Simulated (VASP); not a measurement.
# CaHCl (P4/nmm) in VASP: single point with r2SCAN

Aim: the single point of CaHCl with r2SCAN.

Program: VASP 6.6.1. These are calculated values, not measurements. Logs are shortened: lines on timing, memory, paths and dates and some standing lists are left out, and cuts for length are marked.

### Step 1. The cell of the first run

It takes space group P4/nmm (No. 129, tetragonal). Conventional cell: a = 3.752 Å, b = 3.752 Å, c = 7.694 Å, α = 90.00°, β = 90.00°, γ = 90.00°. Ca (site symmetry 4mm) has 4 H at 2.16 Å within 2.9 Å. Within 2.9 Å of H (site symmetry -4m2) lie 4 Ca at 2.16 Å and 4 H at 2.65 Å. Within 4.0 Å of Cl (site symmetry 4mm) lie 5 Ca at 3.03 to 3.62 Å and 4 H at 3.16 Å and 8 Cl at 3.73 to 3.75 Å.

### Step 2. Single point, r2SCAN

Contents of POSCAR:

```
CaHCl
1.0
    3.7521660000      0.0000000000      0.0000000000
    0.0000000000      3.7521660000      0.0000000000
    0.0000000000      0.0000000000      7.6939830000
Ca H Cl
2 2 2
Direct
    0.0000000000      0.5000000000      0.1400000000
    0.5000000000      0.0000000000      0.8600000000
    0.0000000000      0.0000000000      0.0000000000
    0.5000000000      0.5000000000      0.0000000000
    0.0000000000      0.5000000000      0.6700000000
    0.5000000000      0.0000000000      0.3300000000
```

Contents of INCAR.step1:

```
  ALGO = Normal
  EDIFF = 1E-4
  ENCUT = 520
  GGA = PE
  ISMEAR = 1
  LASPH = True
  LCHARG = False
  LREAL = False
  LWAVE = True
  NBANDS = 27
  NELM = 80
  PREC = Accurate
  SIGMA = 0.1082
```

Contents of INCAR.step2:

```
  ALGO = Normal
  EDIFF = 1E-6
  ENCUT = 520
  ISIF = 2
  ISMEAR = 1
  ISTART = 1
  LASPH = True
  LCHARG = False
  LMIXTAU = True
  LREAL = False
  LWAVE = False
  METAGGA = R2SCAN
  NBANDS = 27
  NELM = 80
  PREC = Accurate
  SIGMA = 0.1082
```

Contents of KPOINTS:

```
k-points
0
Gamma
  7 7 4
```

Potentials or basis: VASP PAW PBE potentials, release 64 (Ca_sv, H, Cl).

The run is started by

```sh
$ cat potpaw_PBE.64/Ca_sv/POTCAR potpaw_PBE.64/H/POTCAR potpaw_PBE.64/Cl/POTCAR > POTCAR
$ cp INCAR.step1 INCAR
$ mpirun -np 1 vasp_std > vasp.out
$ cp INCAR.step2 INCAR
$ mpirun -np 1 vasp_std > vasp.out
```

OUTCAR:

```text
EDIFF = 1E-6
   ENCUT = 520
   ISIF = 2
   ISMEAR = 1
   ISTART = 1
   LASPH = True
   LREAL = False
   METAGGA = R2SCAN
   NELM = 80
   PREC = Accurate

 ion  position               nearest neighbor table
   1  0.000  0.500  0.140-
   2  0.500  0.000  0.860-
   3  0.000  0.000  0.000-
   4  0.500  0.500  0.000-
   5  0.000  0.500  0.670-
   6  0.500  0.000  0.330-

  LATTYP: Found a simple tetragonal cell.
 ALAT       =     3.7521660000
 C/A-ratio  =     2.0505444056

  Lattice vectors:

 A1 = (   3.7521660000,   0.0000000000,   0.0000000000)
 A2 = (   0.0000000000,   3.7521660000,   0.0000000000)
 A3 = (   0.0000000000,   0.0000000000,   7.6939830000)

Analysis of symmetry for initial positions (statically):
=====================================================================
 Subroutine PRICEL returns:
 Original cell was already a primitive cell.

 Routine SETGRP: Setting up the symmetry group for a
 simple tetragonal supercell.

 Subroutine GETGRP returns: Found 16 space group operations
 (whereof  8 operations were pure point group operations)
 out of a pool of 16 trial point group operations.

The static configuration has the point symmetry D_2d.
 The point group associated with its full space group is D_4h.

Analysis of symmetry for dynamics (positions and initial velocities):
=====================================================================
 Subroutine PRICEL returns:
 Original cell was already a primitive cell.

 Routine SETGRP: Setting up the symmetry group for a
 simple tetragonal supercell.

 Subroutine GETGRP returns: Found 16 space group operations
 (whereof  8 operations were pure point group operations)
 out of a pool of 16 trial point group operations.

The dynamic configuration has the point symmetry D_2d.
 The point group associated with its full space group is D_4h.

 Subroutine INISYM returns: Found 16 space group operations
 (whereof  8 operations are pure point group operations),
 and found     1 'primitive' translations

----------------------------------------------------------------------------------------

                                     Primitive cell

  volume of cell :     108.3217

  direct lattice vectors                    reciprocal lattice vectors
     3.752166000  0.000000000  0.000000000     0.266512729  0.000000000  0.000000000
     0.000000000  3.752166000  0.000000000     0.000000000  0.266512729  0.000000000
     0.000000000  0.000000000  7.693983000     0.000000000  0.000000000  0.129971693

  length of vectors
     3.752166000  3.752166000  7.693983000     0.266512729  0.266512729  0.129971693

  position of ions in fractional coordinates (direct lattice)
     0.000000000  0.500000000  0.140000000
     0.500000000  0.000000000  0.860000000
     0.000000000  0.000000000  0.000000000
     0.500000000  0.500000000  0.000000000
     0.000000000  0.500000000  0.670000000
     0.500000000  0.000000000  0.330000000

  ion indices of the primitive-cell ions
   primitive index   ion index
                 1           1
                 2           2
                 3           3
                 4           4
                 5           5
                 6           6

----------------------------------------------------------------------------------------

 KPOINTS: k-points

Automatic generation of k-mesh.
 Grid dimensions read from file:
 generate k-points for:    7    7    4

 Generating k-lattice:

  Cartesian coordinates                     Fractional coordinates (reciprocal lattice)
     0.038073247  0.000000000  0.000000000     0.142857143  0.000000000  0.000000000
     0.000000000  0.038073247  0.000000000     0.000000000  0.142857143  0.000000000
     0.000000000  0.000000000  0.032492923     0.000000000  0.000000000  0.250000000

  Length of vectors
     0.038073247  0.038073247  0.032492923

  Shift w.r.t. Gamma in fractional coordinates (k-lattice)
     0.000000000  0.000000000  0.000000000

 Subroutine IBZKPT returns following result:
 ===========================================

 Found     30 irreducible k-points:

 Following reciprocal coordinates:
            Coordinates               Weight
  0.000000  0.000000  0.000000      1.000000
  0.142857  0.000000  0.000000      4.000000
  0.285714  0.000000  0.000000      4.000000
  0.428571  0.000000  0.000000      4.000000
  0.142857  0.142857  0.000000      4.000000
  0.285714  0.142857  0.000000      8.000000
[... 16 lines left out ...]
  0.285714  0.000000  0.500000      4.000000
  0.428571  0.000000  0.500000      4.000000
 [... further k-points ...]
   k-points           NKPTS =     30   k-points in BZ     NKDIM =     30   number of bands    NBANDS=     27
   number of dos      NEDOS =    301   number of ions     NIONS =      6
   total plane-waves  NPLWV =  47040
   dimension x,y,z NGX =    28 NGY =   28 NGZ =   60
   dimension x,y,z NGXF=    56 NGYF=   56 NGZF=  120
   ions per type =               2   2   2
   NGX,Y,Z   is equivalent  to a cutoff of  12.41, 12.41, 12.96 a.u.
   NGXF,Y,Z  is equivalent  to a cutoff of  24.81, 24.81, 25.93 a.u.
 SYSTEM =  unknown system
   PREC   = accura    normal or accurate (medium, high low for compatibility)
   ISTART =      1    job   : 0-new  1-cont  2-samecut
   ICHARG =      0    charge: 1-file 2-atom 10-const
   ISPIN  =      1    spin polarized calculation?
   LNONCOLLINEAR =      F non collinear calculations
   LSORBIT =      F    spin-orbit coupling
   LASPH  =      T    aspherical Exc in radial PAW
   ENCUT  =  520.0 eV  38.22 Ry    6.18 a.u.   6.98  6.98 14.31*2*pi/ulx,y,z
   NELM   =     80;   NELMIN=  2; NELMDL=  0     # of ELM steps
   EDIFF  = 0.1E-05   stopping-criterion for ELM
   LREAL  =      F    real-space projection
   EDIFFG = 0.1E-04   stopping-criterion for IOM
   NSW    =      0    number of steps for IOM
   IBRION =     -1    ionic relax: 0-MD 1-quasi-New 2-CG
   NFREE  =      0    steps in history (QN), initial steepest desc. (CG)
   ISIF   =      2    stress and relaxation
   ISYM   =      2    0-nonsym 1-usesym 2-fastsym
   POTIM  = 0.5000    time-step for ionic-motion
   TEBEG  =    0.0;   TEEND  =   0.0 temperature during run
   PSTRESS=    0.0 pullay stress
   NELECT =      36.0000    total number of electrons
   NUPDOWN=      -1.0000    fix difference up-down
   EMIN   =  10.00;   EMAX   =-10.00  energy-range for DOS
   EFERMI =   0.00;   METHOD = LEGACY
   ISMEAR =     1;   SIGMA  =   0.11  broadening in eV -4-tet -1-fermi 0-gaus
   EFERMI_NEDOS =   21; number of points for ismear=-14 and -15
   IALGO  =     38    algorithm
   IMIX   =      4    mixing-type and parameters
     AMIX     =   0.40;   BMIX     =  1.00
     AMIX_MAG =   1.60;   BMIX_MAG =  1.00
  volume/ion in A,a.u.               =      18.05       121.83
  Fermi-wavevector in a.u.,A,eV,Ry     =   1.133976  2.142904 17.495756  1.285902
  Thomas-Fermi vector in A             =   2.270680
   LORBIT       =      0    0 simple, 1 ext, 2 COOP (PROOUT), +10 PAW based schemes
   METAGGA = R2SCAN    functional components
   LHFCALC =     F    Hartree Fock is set to
   AEXX    =    0.0000 exact exchange contribution
   IVDW    =     0    specifies the selected vdW correction
   LEPSILON=     F    determine dielectric tensor
   LRPA    =     F    only Hartree local field effects (RPA)
 non-spin polarized calculation
 Methfessel and Paxton  Order N= 1 SIGMA  =   0.11
  energy-cutoff  :      520.00
  volume of cell :      108.32
 maximum number of plane-waves:      2944
 NGX is ok and might be reduce to    28
   NGX = 13   NGY = 13   NGZ = 29

 number of electron      35.9999994 magnetization

 Free energy of the ion-electron system (eV)
  ---------------------------------------------------
  ext. energy  EPLUGINS =         0.00000000
  ---------------------------------------------------
  free energy    TOTEN  =       -42.81239942 eV

  energy without entropy =      -42.81265569  energy(sigma->0) =      -42.81248484

 E-fermi :   0.4309     XC(G=0):  -9.2982

 val. band max:        0.3820993414   @ k =   0.0000   0.0000   0.5000
 cond. band min:       5.2652414759   @ k =   0.4286   0.4286   0.0000
 fundamental gap:      4.8831421345
 Fermi energy:         0.4308844508

 k-point     1 :       0.0000    0.0000    0.0000
  band No.  band energies     occupation
      1     -39.7578      2.00000
      2     -39.7000      2.00000
      3     -20.0580      2.00000
      4     -19.8744      2.00000
      5     -19.8744      2.00000
      6     -19.8341      2.00000
[... 19 lines left out ...]
     26       8.4752      0.00000
     27       8.5916      0.00000

 k-point     2 :       0.1429    0.0000    0.0000
  band No.  band energies     occupation
      1     -39.7532      2.00000
      2     -39.7011      2.00000
      3     -20.0544      2.00000
      4     -19.9315      2.00000
      5     -19.8656      2.00000
      6     -19.8076      2.00000
[... 19 lines left out ...]
     26       8.2354      0.00000
     27       8.4627      0.00000

 k-point     3 :       0.2857    0.0000    0.0000
  band No.  band energies     occupation
      1     -39.7411      2.00000
      2     -39.7050      2.00000
      3     -20.0573      2.00000
      4     -20.0139      2.00000
      5     -19.8423      2.00000
      6     -19.8142      2.00000
[... 19 lines left out ...]
     26       8.2922      0.00000
     27       8.7076      0.00000

 k-point     4 :       0.4286    0.0000    0.0000
  band No.  band energies     occupation
      1     -39.7262      2.00000
      2     -39.7133      2.00000
      3     -20.0761      2.00000
      4     -20.0698      2.00000
      5     -19.8221      2.00000
      6     -19.8118      2.00000
[... 19 lines left out ...]
     26       8.3640      0.00000
     27       8.5954      0.00000

 k-point     5 :       0.1429    0.1429    0.0000
  band No.  band energies     occupation
      1     -39.7488      2.00000
      2     -39.7018      2.00000
      3     -20.0510      2.00000
      4     -19.9260      2.00000
      5     -19.9120      2.00000
      6     -19.7886      2.00000
[... 19 lines left out ...]
     26       8.2566      0.00000
     27       8.6706      0.00000

 k-point     6 :       0.2857    0.1429    0.0000
  band No.  band energies     occupation
      1     -39.7375      2.00000
      2     -39.7050      2.00000
      3     -20.0535      2.00000
      4     -20.0013      2.00000
      5     -19.8911      2.00000
      6     -19.8281      2.00000
[... 444 lines left out ...]
      1     -39.7578      2.00000
      2     -39.7000      2.00000
      3     -20.0567      2.00000
      4     -19.8744      2.00000
      5     -19.8744      2.00000
      6     -19.8358      2.00000
[... 19 lines left out ...]
     26       8.4653      0.00000
     27       8.6064      0.00000

 k-point    22 :       0.1429    0.0000    0.5000
  band No.  band energies     occupation
      1     -39.7531      2.00000
      2     -39.7011      2.00000
      3     -20.0535      2.00000
      4     -19.9322      2.00000
      5     -19.8656      2.00000
      6     -19.8084      2.00000
[... 19 lines left out ...]
     26       8.3247      0.00000
     27       8.5106      0.00000

 k-point    23 :       0.2857    0.0000    0.5000
  band No.  band energies     occupation
      1     -39.7410      2.00000
      2     -39.7050      2.00000
      3     -20.0572      2.00000
      4     -20.0147      2.00000
      5     -19.8423      2.00000
      6     -19.8134      2.00000
[... 19 lines left out ...]
     26       8.2996      0.00000
     27       8.6816      0.00000

 k-point    24 :       0.4286    0.0000    0.5000
  band No.  band energies     occupation
      1     -39.7262      2.00000
      2     -39.7133      2.00000
      3     -20.0766      2.00000
      4     -20.0706      2.00000
      5     -19.8213      2.00000
      6     -19.8118      2.00000
[... 19 lines left out ...]
     26       8.2986      0.00000
     27       8.4811      0.00000

 [... further k-points ...]
[... 5 lines left out ...]
  --------------------------------------------------------------------------------------
  -------------------------------------------------------------------------------------
  Total        0.8360340      0.8360340     -0.0610330      0.0000000      0.0000000      0.0000000
  in kB       12.3657150     12.3657150     -0.9027338      0.0000000      0.0000000      0.0000000
  external PRESSURE =       7.9428987 kB  Pullay stress =       0.0000000 kB

 VOLUME and BASIS-vectors are now :
 -----------------------------------------------------------------------------
  energy-cutoff  :      520.00
  volume of cell :      108.32
      direct lattice vectors                 reciprocal lattice vectors
     3.752166000  0.000000000  0.000000000     0.266512729  0.000000000  0.000000000
     0.000000000  3.752166000  0.000000000     0.000000000  0.266512729  0.000000000
     0.000000000  0.000000000  7.693983000     0.000000000  0.000000000  0.129971693

 POSITION                                       TOTAL-FORCE (eV/Angst)
 -----------------------------------------------------------------------------------
      0.00000      1.87608      1.07716         0.000000     -0.000000      2.207438
      1.87608      0.00000      6.61683        -0.000000      0.000000     -2.207438
      0.00000      0.00000      0.00000        -0.000000     -0.000000      0.000000
      1.87608      1.87608      0.00000        -0.000000      0.000000      0.000000
      0.00000      1.87608      5.15497        -0.000000      0.000000      0.935591
      1.87608      0.00000      2.53901        -0.000000      0.000000     -0.935591
 -----------------------------------------------------------------------------------
    total drift:                                0.000000      0.000000      0.000000

  FREE ENERGIE OF THE ION-ELECTRON SYSTEM (eV)
  ---------------------------------------------------
  free  energy   TOTEN  =       -42.8123994169 eV

  energy  without entropy=      -42.8126556890  energy(sigma->0) =      -42.81248484
```

Run time: 8.6 min. Hardware: 1 thread of AMD EPYC 7R43 (Zen 3), shared host; peak memory 0.22 GiB.

What came out:

| Quantity | Value |
| --- | --- |
| Free energy | -42.8124 eV |
| Pressure | 0.8 GPa |
| Largest force | 2.207 eV/Å |
| Band gap on the k mesh | 4.88 eV, indirect (least direct gap 5.06 eV) |

Forces on the atoms (eV/Å):
```
Ca   0.000  0.000  2.207
Ca   0.000  0.000 -2.207
H    0.000  0.000  0.000
H    0.000  0.000  0.000
Cl   0.000  0.000  0.936
Cl   0.000  0.000 -0.936
```

Caveat: the PAW data sets were made with another functional, which shifts forces and pressure a little. A k mesh can miss the band edges.
